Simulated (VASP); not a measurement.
Calculation: PBEsol GGA, VASP's PBE PAW potentials (set 64) (plane waves; VASP).

Input for VASP

### INCAR
```
SYSTEM = InN
PREC = Accurate
ENCUT = 620
EDIFF = 1E-6
NELM = 100
ALGO = Normal
LREAL = .FALSE.
LASPH = .TRUE.
ISMEAR = 1
SIGMA = 0.1
GGA = PS
LMAXMIX = 4
LWAVE = .FALSE.
LCHARG = .FALSE.
IBRION = 2
ISIF = 3
NSW = 40
EDIFFG = -0.02
PSTRESS = 300
```

File POSCAR:
```
InN
1.0
  0.0000000000   2.3682113487   2.3682113487
  2.3682113487   0.0000000000   2.3682113487
  2.3682113487   2.3682113487   0.0000000000
In N
1 1
Cart
  4.7364226974   4.7364226974   4.7364226974
  1.1841056744   1.1841056744   1.1841056744
```

### KPOINTS
```
kpoints
0
gamma
13 13 13
```

POTCAR, in this order: In_d N (PBE.64 set). Program: vasp_std.

Problem. What will the output report for the number of irreducible k-points (NKPTS), largest plane-wave count, number of space-group operations, FFT grid (NGX, NGY, NGZ)?

Solution. 
```yaml
number of irreducible k-points (NKPTS): 84
largest_plane_wave_count: 946
number_of_space_group_operations: 24
FFT grid (NGX, NGY, NGZ): 28 × 28 × 28
```

The structure was generated: InN was put into the zinc blende type (F-43m), which need not be its known phase. It was relaxed first under an external pressure of 30 GPa.
